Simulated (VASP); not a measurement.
These are r2SCAN meta-GGA, VASP's PBE PAW potentials (set 64) (plane waves; VASP) values and carry that method's errors.

The input files of a VASP run:

### KPOINTS
```
Regular mesh
0
G
  18 18 18
```

**POSCAR**
```
Ni
2.4588820
  0.0000000000   0.7071068767   0.7071068767
  0.7071068767   0.0000000000   0.7071068767
  0.7071068767   0.7071068767   0.0000000000
Ni
1
Cart
  0.0000000000   0.0000000000   0.0000000000
```

INCAR:
```
SYSTEM = Ni
PREC = Accurate; ENCUT = 400; LREAL = .FALSE.
LASPH = .TRUE.
EDIFF = 1E-6; NELM = 100; ALGO = Normal
LMAXMIX = 4; LMIXTAU = .TRUE.
ISMEAR = 0; SIGMA = 0.05
METAGGA = R2SCAN
ISPIN = 2
ISIF = 2
LWAVE = .FALSE.; LCHARG = .FALSE.; LORBIT = 11
```

POTCAR, in this order: Ni (PBE.64 set). Program: vasp_std. The INCAR's line for the spin-polarised start is left out here.

Output

### OSZICAR
```
       N       E                     dE             d eps       ncg     rms          rms(c)
DAV:   1     0.113179465277E+02    0.11318E+02   -0.42039E+03  7284   0.121E+03
DAV:   2    -0.139093969180E+02   -0.25227E+02   -0.24251E+02  7080   0.156E+02
DAV:   3    -0.142703249749E+02   -0.36093E+00   -0.36034E+00  8072   0.242E+01
DAV:   4    -0.142742277643E+02   -0.39028E-02   -0.39023E-02  8147   0.217E+00
DAV:   5    -0.142743331865E+02   -0.10542E-03   -0.10542E-03  8307   0.298E-01    0.110E+01
DAV:   6    -0.125042060970E+02    0.17701E+01   -0.28407E+01  7432   0.900E+01    0.869E+00
DAV:   7    -0.119578631667E+02    0.54634E+00   -0.75863E+00  7478   0.385E+01    0.240E+00
DAV:   8    -0.119488493397E+02    0.90138E-02   -0.32532E-02  7137   0.227E+00    0.172E+00
DAV:   9    -0.119419724215E+02    0.68769E-02   -0.50920E-02  7720   0.336E+00    0.561E-01
DAV:  10    -0.119431370980E+02   -0.11647E-02   -0.43128E-02  8309   0.282E+00    0.317E-01
DAV:  11    -0.119428224829E+02    0.31462E-03   -0.95288E-03  7478   0.146E+00    0.617E-02
DAV:  12    -0.119428399981E+02   -0.17515E-04   -0.10919E-04  7893   0.162E-01    0.262E-02
DAV:  13    -0.119428449417E+02   -0.49436E-05   -0.27490E-05  7920   0.658E-02    0.120E-02
DAV:  14    -0.119428475332E+02   -0.25914E-05   -0.24111E-06  6149   0.219E-02    0.567E-03
DAV:  15    -0.119428478473E+02   -0.31411E-06   -0.11797E-06  3634   0.153E-02
   1 F= -.11942848E+02 E0= -.11942151E+02  d E =-.139415E-02  mag=     0.7382
```

**OUTCAR**
```
------------------------ aborting loop because EDIFF is reached ----------------------------------------
  FORCE on cell =-STRESS in cart. coord.  units (eV):
  Direction    XX          YY          ZZ          XY          YZ          ZX
  --------------------------------------------------------------------------------------
  Total       -0.0157048     -0.0157048     -0.0157048      0.0000000     -0.0000000      0.0000000
  in kB       -2.3935601     -2.3935601     -2.3935601      0.0000000     -0.0000000      0.0000000
  external PRESSURE =      -2.3935601 kB  Pullay stress =       0.0000000 kB
  volume of cell :       10.51
      direct lattice vectors                 reciprocal lattice vectors
     0.000000000  1.738692371  1.738692371    -0.287572436  0.287572436  0.287572436
     1.738692371  0.000000000  1.738692371     0.287572436 -0.287572436  0.287572436
     1.738692371  1.738692371  0.000000000     0.287572436  0.287572436 -0.287572436
 POSITION                                       TOTAL-FORCE (eV/Angst)
 -----------------------------------------------------------------------------------
      0.00000      0.00000      0.00000        -0.000000     -0.000000     -0.000000
 -----------------------------------------------------------------------------------
    total drift:                                0.000000      0.000000      0.000000
  FREE ENERGIE OF THE ION-ELECTRON SYSTEM (eV)
  ---------------------------------------------------
  free  energy   TOTEN  =       -11.9428478473 eV

  energy  without entropy=      -11.9414537022  energy(sigma->0) =      -11.94215077

 total charge

# of ion       s       p       d       tot
------------------------------------------
    1        0.531   0.551   8.323   9.406

 magnetization (x)

# of ion       s       p       d       tot
------------------------------------------
    1       -0.010  -0.044   0.810   0.757
```
(Selected blocks of OUTCAR.)

The run has a spin-polarised start.

The structure comes from a computed database's Ni entry (Fm-3m); how it stands against other phases isn't given here. It was relaxed first.
